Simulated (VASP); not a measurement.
# LiSc (Pm-3m) in VASP: notebook

The runs below take LiSc through single point, relaxation of volume and atoms at fixed shape, with PBEsol.

All numbers are computed with VASP 6.6.1; they aren't measurements. Logs are shortened: lines on timing, memory, paths and dates and some standing lists are left out, and cuts for length are marked.

## (1) The cell of the first run

Symmetry: Pm-3m, No. 221, cubic system. Conventional cell: a = 3.451 Å, b = 3.451 Å, c = 3.451 Å, α = 90.00°, β = 90.00°, γ = 90.00°. Within 3.9 Å of Sc (site symmetry m-3m) lie 8 Li at 2.99 Å and 6 Sc at 3.45 Å. Within 3.9 Å of Li (site symmetry m-3m) lie 8 Sc at 2.99 Å and 6 Li at 3.45 Å.

## (2) Single point, PBEsol

INCAR

```
SYSTEM = LiSc
PREC = Accurate ; ENCUT = 520
EDIFF = 1E-6 ; ISMEAR = 0
SIGMA = 0.1 ; LREAL = .False.
LASPH = .True. ; NELM = 60
ALGO = Normal ; ISIF = 2
LWAVE = .False. ; LCHARG = .False.
GGA = PS ; NBANDS = 14
```

KPOINTS

```
regular mesh
0
Gamma
  6 6 6
  0 0 0
```

POSCAR

```
LiSc
1.0
    3.4506147571      0.0000000000      0.0000000000
    0.0000000000      3.4506147571      0.0000000000
    0.0000000000      0.0000000000      3.4506147571
Sc Li
1 1
Direct
    0.0000000000      0.0000000000      0.0000000000
    0.5000000000      0.5000000000      0.5000000000
```

Potentials or basis: VASP PAW PBE potentials, release 64 (Sc_sv, Li_sv).

Launch:

```console
cat potpaw_PBE.64/Sc_sv/POTCAR potpaw_PBE.64/Li_sv/POTCAR > POTCAR
mpirun -np 1 vasp_std > vasp.out
```

OUTCAR:

```text
SYSTEM = LiSc
   PREC = Accurate
   ENCUT = 520
   EDIFF = 1E-6
   ISMEAR = 0
   LREAL = .False.
   LASPH = .True.
   NELM = 60
   ISIF = 2
   GGA = PS

 ion  position               nearest neighbor table
   1  0.000  0.000  0.000-   2 2.99   2 2.99   2 2.99   2 2.99   2 2.99   2 2.99   2 2.99   2 2.99

   2  0.500  0.500  0.500-   1 2.99   1 2.99   1 2.99   1 2.99   1 2.99   1 2.99   1 2.99   1 2.99

  LATTYP: Found a simple cubic cell.
 ALAT       =     3.4506147571

  Lattice vectors:

 A1 = (   3.4506147571,   0.0000000000,   0.0000000000)
 A2 = (   0.0000000000,   3.4506147571,   0.0000000000)
 A3 = (   0.0000000000,   0.0000000000,   3.4506147571)

Analysis of symmetry for initial positions (statically):
=====================================================================
 Subroutine PRICEL returns:
 Original cell was already a primitive cell.

 Routine SETGRP: Setting up the symmetry group for a
 simple cubic supercell.

 Subroutine GETGRP returns: Found 48 space group operations
 (whereof 48 operations were pure point group operations)
 out of a pool of 48 trial point group operations.

The static configuration has the point symmetry O_h .

Analysis of symmetry for dynamics (positions and initial velocities):
=====================================================================
 Subroutine PRICEL returns:
 Original cell was already a primitive cell.

 Routine SETGRP: Setting up the symmetry group for a
 simple cubic supercell.

 Subroutine GETGRP returns: Found 48 space group operations
 (whereof 48 operations were pure point group operations)
 out of a pool of 48 trial point group operations.

The dynamic configuration has the point symmetry O_h .

 Subroutine INISYM returns: Found 48 space group operations
 (whereof 48 operations are pure point group operations),
 and found     1 'primitive' translations

----------------------------------------------------------------------------------------

                                     Primitive cell

  volume of cell :      41.0856

  direct lattice vectors                    reciprocal lattice vectors
     3.450614757  0.000000000  0.000000000     0.289803432  0.000000000  0.000000000
     0.000000000  3.450614757  0.000000000     0.000000000  0.289803432  0.000000000
     0.000000000  0.000000000  3.450614757     0.000000000  0.000000000  0.289803432

  length of vectors
     3.450614757  3.450614757  3.450614757     0.289803432  0.289803432  0.289803432

  position of ions in fractional coordinates (direct lattice)
     0.000000000  0.000000000  0.000000000
     0.500000000  0.500000000  0.500000000

  ion indices of the primitive-cell ions
   primitive index   ion index
                 1           1
                 2           2

----------------------------------------------------------------------------------------

 KPOINTS: regular mesh

Automatic generation of k-mesh.
 Grid dimensions read from file:
 generate k-points for:    6    6    6

 Generating k-lattice:

  Cartesian coordinates                     Fractional coordinates (reciprocal lattice)
     0.048300572  0.000000000  0.000000000     0.166666667  0.000000000  0.000000000
     0.000000000  0.048300572  0.000000000     0.000000000  0.166666667  0.000000000
     0.000000000  0.000000000  0.048300572     0.000000000  0.000000000  0.166666667

  Length of vectors
     0.048300572  0.048300572  0.048300572

  Shift w.r.t. Gamma in fractional coordinates (k-lattice)
     0.000000000  0.000000000  0.000000000

 Subroutine IBZKPT returns following result:
 ===========================================

 Found     20 irreducible k-points:

 Following reciprocal coordinates:
            Coordinates               Weight
  0.000000  0.000000  0.000000      1.000000
  0.166667  0.000000  0.000000      6.000000
  0.333333  0.000000  0.000000      6.000000
  0.500000  0.000000  0.000000      3.000000
  0.166667  0.166667  0.000000     12.000000
  0.333333  0.166667  0.000000     24.000000
[... 12 lines left out ...]
  0.500000  0.500000  0.333333      6.000000
  0.500000  0.500000  0.500000      1.000000
   k-points           NKPTS =     20   k-points in BZ     NKDIM =     20   number of bands    NBANDS=     14
   number of dos      NEDOS =    301   number of ions     NIONS =      2
   total plane-waves  NPLWV =  21952
   dimension x,y,z NGX =    28 NGY =   28 NGZ =   28
   dimension x,y,z NGXF=    56 NGYF=   56 NGZF=   56
   ions per type =               1   1
   NGX,Y,Z   is equivalent  to a cutoff of  13.49, 13.49, 13.49 a.u.
   NGXF,Y,Z  is equivalent  to a cutoff of  26.98, 26.98, 26.98 a.u.
 SYSTEM =  LiSc
   PREC   = accura    normal or accurate (medium, high low for compatibility)
   ISTART =      0    job   : 0-new  1-cont  2-samecut
   ICHARG =      2    charge: 1-file 2-atom 10-const
   ISPIN  =      1    spin polarized calculation?
   LNONCOLLINEAR =      F non collinear calculations
   LSORBIT =      F    spin-orbit coupling
   LASPH  =      T    aspherical Exc in radial PAW
   ENCUT  =  520.0 eV  38.22 Ry    6.18 a.u.   6.42  6.42  6.42*2*pi/ulx,y,z
   NELM   =     60;   NELMIN=  2; NELMDL= -5     # of ELM steps
   EDIFF  = 0.1E-05   stopping-criterion for ELM
   LREAL  =      F    real-space projection
   EDIFFG = 0.1E-04   stopping-criterion for IOM
   NSW    =      0    number of steps for IOM
   IBRION =     -1    ionic relax: 0-MD 1-quasi-New 2-CG
   NFREE  =      0    steps in history (QN), initial steepest desc. (CG)
   ISIF   =      2    stress and relaxation
   ISYM   =      2    0-nonsym 1-usesym 2-fastsym
   POTIM  = 0.5000    time-step for ionic-motion
   TEBEG  =    0.0;   TEEND  =   0.0 temperature during run
   PSTRESS=    0.0 pullay stress
   NELECT =      14.0000    total number of electrons
   NUPDOWN=      -1.0000    fix difference up-down
   EMIN   =  10.00;   EMAX   =-10.00  energy-range for DOS
   EFERMI =   0.00;   METHOD = LEGACY
   ISMEAR =     0;   SIGMA  =   0.10  broadening in eV -4-tet -1-fermi 0-gaus
   EFERMI_NEDOS =   21; number of points for ismear=-14 and -15
   IALGO  =     38    algorithm
   IMIX   =      4    mixing-type and parameters
     AMIX     =   0.40;   BMIX     =  1.00
     AMIX_MAG =   1.60;   BMIX_MAG =  1.00
  volume/ion in A,a.u.               =      20.54       138.63
  Fermi-wavevector in a.u.,A,eV,Ry     =   1.143460  2.160826 17.789633  1.307501
  Thomas-Fermi vector in A             =   2.280155
   LORBIT       =      0    0 simple, 1 ext, 2 COOP (PROOUT), +10 PAW based schemes
   GGA     = PS    functional components
   LHFCALC =     F    Hartree Fock is set to
   AEXX    =    0.0000 exact exchange contribution
   IVDW    =     0    specifies the selected vdW correction
   LEPSILON=     F    determine dielectric tensor
   LRPA    =     F    only Hartree local field effects (RPA)
 non-spin polarized calculation
 Gauss-broadening in eV      SIGMA  =   0.10
  energy-cutoff  :      520.00
  volume of cell :       41.09
 maximum number of plane-waves:      1141
 NGX is ok and might be reduce to    28
   NGX = 13   NGY = 13   NGZ = 13

 number of electron      14.0000001 magnetization

 Free energy of the ion-electron system (eV)
  ---------------------------------------------------
  ext. energy  EPLUGINS =         0.00000000
  ---------------------------------------------------
  free energy    TOTEN  =        -8.09974045 eV

  energy without entropy =       -8.08523408  energy(sigma->0) =       -8.09248726

 E-fermi :   2.5851     XC(G=0):  -9.0641

 val. band max:        2.5827072974   @ k =   0.0000   0.0000   0.0000
 cond. band min:       2.5970584647   @ k =   0.5000   0.5000   0.1667
 fundamental gap:      0.0143511672
 Fermi energy:         2.5850610317

 k-point     1 :       0.0000    0.0000    0.0000
  band No.  band energies     occupation
      1     -47.1003      2.00000
      2     -41.9256      2.00000
      3     -25.7428      2.00000
      4     -25.7428      2.00000
      5     -25.7428      2.00000
      6      -1.9986      2.00000
      7       2.5827      1.02655
      8       2.5827      1.02655
      9       5.2028      0.00000
     10       5.2028      0.00000
     11       5.2028      0.00000
     12       8.6859      0.00000
     13       8.6859      0.00000
     14       8.6859      0.00000

 k-point     2 :       0.1667    0.0000    0.0000
  band No.  band energies     occupation
      1     -47.0978      2.00000
      2     -41.9251      2.00000
      3     -25.7736      2.00000
      4     -25.7401      2.00000
      5     -25.7401      2.00000
      6      -1.6637      2.00000
      7       2.5622      1.25366
      8       2.6913      0.13298
      9       4.8244      0.00000
     10       4.8244      0.00000
     11       5.2277      0.00000
     12       7.6043      0.00000
     13       9.3965      0.00000
     14       9.3965      0.00000

 k-point     3 :       0.3333    0.0000    0.0000
  band No.  band energies     occupation
      1     -47.0927      2.00000
      2     -41.9245      2.00000
      3     -25.8348      2.00000
      4     -25.7347      2.00000
      5     -25.7347      2.00000
      6      -0.7861      2.00000
      7       2.1755      2.00000
      8       2.9256      0.00000
      9       4.2636      0.00000
     10       4.2636      0.00000
     11       5.2781      0.00000
     12       6.4371      0.00000
     13      11.0017      0.00000
     14      11.0017      0.00000
[... 256 lines left out ...]
 k-point    19 :       0.5000    0.5000    0.3333
  band No.  band energies     occupation
      1     -47.0731      2.00000
      2     -41.9207      2.00000
      3     -25.8412      2.00000
      4     -25.8412      2.00000
      5     -25.8089      2.00000
      6       1.8154      2.00000
      7       2.0590      2.00000
      8       2.0590      2.00000
      9       4.5234      0.00000
     10       5.8789      0.00000
     11       6.2374      0.00000
     12       6.2374      0.00000
     13       7.6509      0.00000
     14       9.9949      0.00000

 k-point    20 :       0.5000    0.5000    0.5000
  band No.  band energies     occupation
      1     -47.0707      2.00000
      2     -41.9202      2.00000
      3     -25.8376      2.00000
      4     -25.8376      2.00000
      5     -25.8376      2.00000
      6       1.8542      2.00000
      7       1.8542      2.00000
      8       1.8542      2.00000
      9       5.8915      0.00000
     10       5.8915      0.00000
     11       7.0005      0.00000
     12       7.0005      0.00000
     13       7.0005      0.00000
     14       9.9729      0.00000

------------------------ aborting loop because EDIFF is reached ----------------------------------------

  FORCE on cell =-STRESS in cart. coord.  units (eV):
  Direction    XX          YY          ZZ          XY          YZ          ZX
  --------------------------------------------------------------------------------------
  -------------------------------------------------------------------------------------
  Total       -0.0107872     -0.0107872     -0.0107872      0.0000000     -0.0000000      0.0000000
  in kB       -0.4206584     -0.4206584     -0.4206584      0.0000000     -0.0000000      0.0000000
  external PRESSURE =      -0.4206584 kB  Pullay stress =       0.0000000 kB

 VOLUME and BASIS-vectors are now :
 -----------------------------------------------------------------------------
  energy-cutoff  :      520.00
  volume of cell :       41.09
      direct lattice vectors                 reciprocal lattice vectors
     3.450614757  0.000000000  0.000000000     0.289803432  0.000000000  0.000000000
     0.000000000  3.450614757  0.000000000     0.000000000  0.289803432  0.000000000
     0.000000000  0.000000000  3.450614757     0.000000000  0.000000000  0.289803432

 POSITION                                       TOTAL-FORCE (eV/Angst)
 -----------------------------------------------------------------------------------
      0.00000      0.00000      0.00000         0.000000      0.000000      0.000000
      1.72531      1.72531      1.72531         0.000000      0.000000      0.000000
 -----------------------------------------------------------------------------------
    total drift:                                0.000000      0.000000      0.000000

  FREE ENERGIE OF THE ION-ELECTRON SYSTEM (eV)
  ---------------------------------------------------
  free  energy   TOTEN  =        -8.0997404505 eV

  energy  without entropy=       -8.0852340794  energy(sigma->0) =       -8.09248726
```

It took 6.6 s on 1 thread of AMD EPYC 9R45 (Zen 5), shared host; peak memory 0.13 GiB.

What came out:

| Item | Value |
| --- | --- |
| Free energy | -8.0997 eV |
| Band gap on the k mesh | zero (band 7 reaches 2.77 eV, above the bottom of band 8 at 1.85 eV) |

Caveat: the cutoff is under 1.25 times the usual one of these potentials, so pressure, stress and relaxed cells hold a basis-set (Pulay) error; the PAW data sets were made with another functional, which shifts forces and pressure a little.

## (3) Relaxation of volume and atoms at fixed shape, PBEsol

This run uses another cell than the first one, of 23.23 Å³/atom, 1.131 times its volume.

INCAR

```
ALGO = Normal ; EDIFF = 1E-7
EDIFFG = -0.01 ; ENCUT = 600
GGA = PS ; IBRION = 2
ISIF = 8 ; ISMEAR = 0
LASPH = T ; LCHARG = F
LREAL = F ; LWAVE = F
NELM = 60 ; NSW = 80
PREC = Accurate ; SIGMA = 0.1
```

KPOINTS

```
k-points
0
Gamma
  6 6 6
```

POSCAR

```
LiSc
1.0
    3.5950000000      0.0000000000      0.0000000000
    0.0000000000      3.5950000000      0.0000000000
    0.0000000000      0.0000000000      3.5950000000
Sc Li
1 1
Direct
    0.0000000000      0.0000000000      0.0000000000
    0.5000000000      0.5000000000      0.5000000000
```

Potentials or basis: VASP PAW PBE potentials, release 64 (Sc_sv, Li_sv).

Launch:

```console
cat potpaw_PBE.64/Sc_sv/POTCAR potpaw_PBE.64/Li_sv/POTCAR > POTCAR
mpirun -np 1 vasp_std > vasp.out
```

Run time: 25 s. Hardware: 1 thread of AMD EPYC 9R45 (Zen 5), shared host; peak memory 0.15 GiB.

Results (log left out):

```yaml
Free_energy: -8.1052 eV
Relaxed_volume: 20.50 Å³/atom
Relaxed_cell: a = 3.448 Å, b = 3.448 Å, c = 3.448 Å, α = 90.00°, β = 90.00°, γ = 90.00°
Space_group_after_relaxing_to_0.05_Å: Pm-3m (No. 221)
Energy_gained_by_relaxing: 34.8 meV/atom
Ionic_steps: 4
Pressure_after_relaxing: 0.0 GPa
Band_gap_on_the_k_mesh: zero (band 7 reaches 2.78 eV, above the bottom of band 8 at 1.86 eV)
```

The path:
```
step  energy change (eV)  largest force (eV/Å)  pressure (GPa)  volume (Å³)
   1              0.0000                0.0000           -3.71        46.46
   2             -0.0598                0.0000           -1.58        42.94
   3             -0.0696                0.0000           -0.16        41.18
   4             -0.0696                0.0000           -0.01        41.00
```

Final structure:
```
Sc Li
1.0
     3.44824    0.00000    0.00000
     0.00000    3.44824    0.00000
     0.00000    0.00000    3.44824
Sc Li
1 1
Direct
  0.00000 0.00000 0.00000
  0.50000 0.50000 0.50000
```

Levels at points of the mesh, in eV from the Fermi level:
```tsv
k point	band 5	band 6	band 7	band 8	band 9	band 10
(0.00, 0.00, 0.00)	-28.32	-4.59	0.00	0.00	2.62	2.62
(0.50, 0.00, 0.00)	-28.31	-2.62	-1.03	0.47	1.45	1.45
(0.50, 0.50, 0.00)	-28.30	-0.88	-0.01	0.46	0.46	1.86
(0.50, 0.50, 0.50)	-28.42	-0.73	-0.73	-0.73	3.32	3.32
```

Caveat: the cutoff is under 1.25 times the usual one of these potentials, so pressure, stress and relaxed cells hold a basis-set (Pulay) error; the PAW data sets were made with another functional, which shifts forces and pressure a little.
